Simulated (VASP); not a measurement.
Calculation: LDA (Ceperley-Alder, Perdew-Zunger), VASP's LDA PAW potentials (set 64) (plane waves; VASP 6.6.1).

A VASP calculation is set up with these files.

**POSCAR**
```
HgI2
1
    2.4665670000    -3.7021090000     0.0000000000
    2.4665670000     3.7021090000     0.0000000000
    0.0000000000     0.0000000000    13.9042820000
Hg I
2 4
Direct
  0.6565100000   0.3434900000   0.0012500000
  0.3434900000   0.6565100000   0.5012500000
  0.6026500000   0.3973500000   0.6311000000
  0.3973500000   0.6026500000   0.1311000000
  0.0849700000   0.9150300000   0.3709400000
  0.9150300000   0.0849700000   0.8709400000
```

### INCAR
```
! general
SYSTEM   = HgI2
PREC     = Accurate
ENCUT    = 300
LREAL    = .False.
LASPH    = .True.

! electronic loop
EDIFF    = 1E-8
NELM     = 100
ALGO     = Normal
LMAXMIX  = 6

! smearing
ISMEAR   = 0
SIGMA    = 0.01

! ions
IBRION   = 8
NSW      = 1
ISIF     = 2

! output
LWAVE    = .False.
LCHARG   = .False.

! other
LEPSILON = .True.
```

KPOINTS:
```
Automatic mesh
0
Gamma
4 4 1
0 0 0
```

POTCAR, in this order: Hg I (LDA.64 set). Program: vasp_std.

What VASP printed:

OUTCAR:
```
 ion  position               nearest neighbor table
   1  0.657  0.343  0.001-   4 2.63   6 2.64   4 3.54   4 3.54   6 3.54   6 3.54
   2  0.343  0.657  0.501-   3 2.63   5 2.64   3 3.54   3 3.54   5 3.54   5 3.54
   3  0.603  0.397  0.631-   2 2.63   2 3.54   2 3.54
   4  0.397  0.603  0.131-   1 2.63   1 3.54   1 3.54
   5  0.085  0.915  0.371-   2 2.64   2 3.54   2 3.54
   6  0.915  0.085  0.871-   1 2.64   1 3.54   1 3.54
  LATTYP: Found a base centered orthorhombic cell.
 ALAT       =     4.9331340000
 B/A-ratio  =     1.5009156451
 C/A-ratio  =     2.8185494252
 Subroutine PRICEL returns:
 Original cell was already a primitive cell.
 Subroutine GETGRP returns: Found  4 space group operations
The static configuration has the point symmetry C_1h.
 The point group associated with its full space group is C_2v.
The dynamic configuration has the point symmetry C_1h.
 Subroutine INISYM returns: Found  4 space group operations
 Subroutine IBZKPT returns following result:
 Found      7 irreducible k-points:

 Following reciprocal coordinates:
            Coordinates               Weight
  0.000000  0.000000  0.000000      1.000000
  0.250000 -0.000000  0.000000      4.000000
...
```

**OUTCAR**
```


   1 f  =    5.940547 THz    37.325555 2PiTHz  198.155307 cm-1    24.568116 meV
             X         Y         Z           dx          dy          dz
      2.466567 -1.158834  0.017380     0.000000    0.358234    0.389492
      2.466567  1.158834  6.969521     0.000000    0.358234   -0.389492
      2.466567 -0.760043  8.774992    -0.000000   -0.224637    0.242758
      2.466567  0.760043  1.822851    -0.000000   -0.224637   -0.242758
      2.466567  3.072973  5.157654     0.000000   -0.225853    0.244052
      2.466567 -3.072973 12.109795     0.000000   -0.225853   -0.244052

   2 f  =    5.869920 THz    36.881794 2PiTHz  195.799447 cm-1    24.276027 meV
             X         Y         Z           dx          dy          dz
      2.466567 -1.158834  0.017380    -0.000000   -0.361278   -0.383186
      2.466567  1.158834  6.969521    -0.000000    0.361278   -0.383186
      2.466567 -0.760043  8.774992    -0.000000   -0.232879    0.243684
      2.466567  0.760043  1.822851     0.000000    0.232879    0.243684
      2.466567  3.072973  5.157654     0.000000   -0.228773    0.238108
      2.466567 -3.072973 12.109795    -0.000000    0.228773    0.238108

   3 f  =    3.958324 THz    24.870884 2PiTHz  132.035479 cm-1    16.370306 meV
             X         Y         Z           dx          dy          dz
      2.466567 -1.158834  0.017380     0.000000   -0.003297   -0.000028
      2.466567  1.158834  6.969521    -0.000000   -0.003297    0.000028
      2.466567 -0.760043  8.774992    -0.000000    0.311710   -0.390021
      2.466567  0.760043  1.822851     0.000000    0.311710    0.390021
      2.466567  3.072973  5.157654     0.000000   -0.307615    0.395073
      2.466567 -3.072973 12.109795    -0.000000   -0.307615   -0.395073

   4 f  =    3.938440 THz    24.745946 2PiTHz  131.372205 cm-1    16.288070 meV
             X         Y         Z           dx          dy          dz
      2.466567 -1.158834  0.017380    -0.000000    0.002696    0.000803
      2.466567  1.158834  6.969521    -0.000000   -0.002696    0.000803
      2.466567 -0.760043  8.774992     0.000000   -0.308530    0.389630
      2.466567  0.760043  1.822851     0.000000    0.308530    0.389630
      2.466567  3.072973  5.157654    -0.000000    0.317260   -0.390302
      2.466567 -3.072973 12.109795    -0.000000   -0.317260   -0.390302

   5 f  =    1.166867 THz     7.331640 2PiTHz   38.922486 cm-1     4.825771 meV
             X         Y         Z           dx          dy          dz
      2.466567 -1.158834  0.017380    -0.000000   -0.271987    0.352505
      2.466567  1.158834  6.969521    -0.000000    0.271987    0.352505
      2.466567 -0.760043  8.774992     0.000000   -0.355749   -0.253966
      2.466567  0.760043  1.822851     0.000000    0.355749   -0.253966
      2.466567  3.072973  5.157654    -0.000000   -0.270681   -0.193491
      2.466567 -3.072973 12.109795    -0.000000    0.270681   -0.193491

   6 f  =    1.109848 THz     6.973379 2PiTHz   37.020535 cm-1     4.589959 meV
             X         Y         Z           dx          dy          dz
      2.466567 -1.158834  0.017380     0.000000   -0.124103    0.127933
      2.466567  1.158834  6.969521     0.000000   -0.124103   -0.127933
      2.466567 -0.760043  8.774992    -0.000000    0.448507    0.354461
      2.466567  0.760043  1.822851     0.000000    0.448507   -0.354461
      2.466567  3.072973  5.157654     0.000000   -0.294307   -0.234123
      2.466567 -3.072973 12.109795    -0.000000   -0.294307    0.234123

   7 f  =    1.068009 THz     6.710497 2PiTHz   35.624939 cm-1     4.416927 meV
             X         Y         Z           dx          dy          dz
      2.466567 -1.158834  0.017380    -0.008309   -0.000000    0.000000
      2.466567  1.158834  6.969521     0.008309   -0.000000   -0.000000
      2.466567 -0.760043  8.774992    -0.546383   -0.000000   -0.000000
      2.466567  0.760043  1.822851     0.546383   -0.000000    0.000000
      2.466567  3.072973  5.157654     0.448772    0.000000    0.000000
      2.466567 -3.072973 12.109795    -0.448772    0.000000   -0.000000

   8 f  =    1.016838 THz     6.388983 2PiTHz   33.918074 cm-1     4.205303 meV
             X         Y         Z           dx          dy          dz
      2.466567 -1.158834  0.017380    -0.047253    0.000000   -0.000000
      2.466567  1.158834  6.969521    -0.047253   -0.000000   -0.000000
      2.466567 -0.760043  8.774992     0.528194   -0.000000   -0.000000
      2.466567  0.760043  1.822851     0.528194    0.000000   -0.000000
      2.466567  3.072973  5.157654    -0.467738    0.000000    0.000000
      2.466567 -3.072973 12.109795    -0.467738   -0.000000    0.000000

   9 f  =    0.991867 THz     6.232082 2PiTHz   33.085113 cm-1     4.102029 meV
             X         Y         Z           dx          dy          dz
      2.466567 -1.158834  0.017380     0.000000    0.360997   -0.401751
      2.466567  1.158834  6.969521     0.000000    0.360997    0.401751
      2.466567 -0.760043  8.774992    -0.000000   -0.104651   -0.062172
      2.466567  0.760043  1.822851     0.000000   -0.104651    0.062172
      2.466567  3.072973  5.157654     0.000000   -0.358439   -0.254916
      2.466567 -3.072973 12.109795    -0.000000   -0.358439    0.254916

  10 f  =    0.912133 THz     5.731099 2PiTHz   30.425475 cm-1     3.772276 meV
             X         Y         Z           dx          dy          dz
      2.466567 -1.158834  0.017380    -0.000000   -0.040490    0.040245
      2.466567  1.158834  6.969521    -0.000000    0.040490    0.040245
      2.466567 -0.760043  8.774992     0.000000    0.361804    0.287994
      2.466567  0.760043  1.822851     0.000000   -0.361804    0.287994
      2.466567  3.072973  5.157654    -0.000000   -0.413364   -0.334707
      2.466567 -3.072973 12.109795    -0.000000    0.413364   -0.334707

  11 f  =    0.388619 THz     2.441766 2PiTHz   12.962939 cm-1     1.607199 meV
             X         Y         Z           dx          dy          dz
      2.466567 -1.158834  0.017380    -0.000000   -0.542060    0.071131
      2.466567  1.158834  6.969521     0.000000    0.542060    0.071131
      2.466567 -0.760043  8.774992    -0.000000    0.305151   -0.058009
      2.466567  0.760043  1.822851     0.000000   -0.305151   -0.058009
      2.466567  3.072973  5.157654    -0.000000    0.320723   -0.042024
      2.466567 -3.072973 12.109795     0.000000   -0.320723   -0.042024

  12 f  =    0.347413 THz     2.182863 2PiTHz   11.588466 cm-1     1.436786 meV
             X         Y         Z           dx          dy          dz
      2.466567 -1.158834  0.017380     0.084548   -0.000000    0.000000
      2.466567  1.158834  6.969521    -0.084548    0.000000    0.000000
      2.466567 -0.760043  8.774992     0.444815    0.000000    0.000000
      2.466567  0.760043  1.822851    -0.444815   -0.000000    0.000000
      2.466567  3.072973  5.157654     0.543131    0.000000    0.000000
      2.466567 -3.072973 12.109795    -0.543131   -0.000000    0.000000

...
```
(Selected blocks of OUTCAR.)

The structure comes from a computed database's HgI2 entry (Cmc2_1); how it stands against other phases isn't given here. The cell was not relaxed at this level. The k-mesh is coarse (spacing up to 0.45 per Å, 2π included), so the numbers may not be converged in it. The run is one of a series of settings (EDIFF = 1E-8, GGA removed, IBRION = 8, LEPSILON = .TRUE., NSW = 1, POTCAR Hg I (LDA.64 set) against the base run), some of them coarse on purpose.
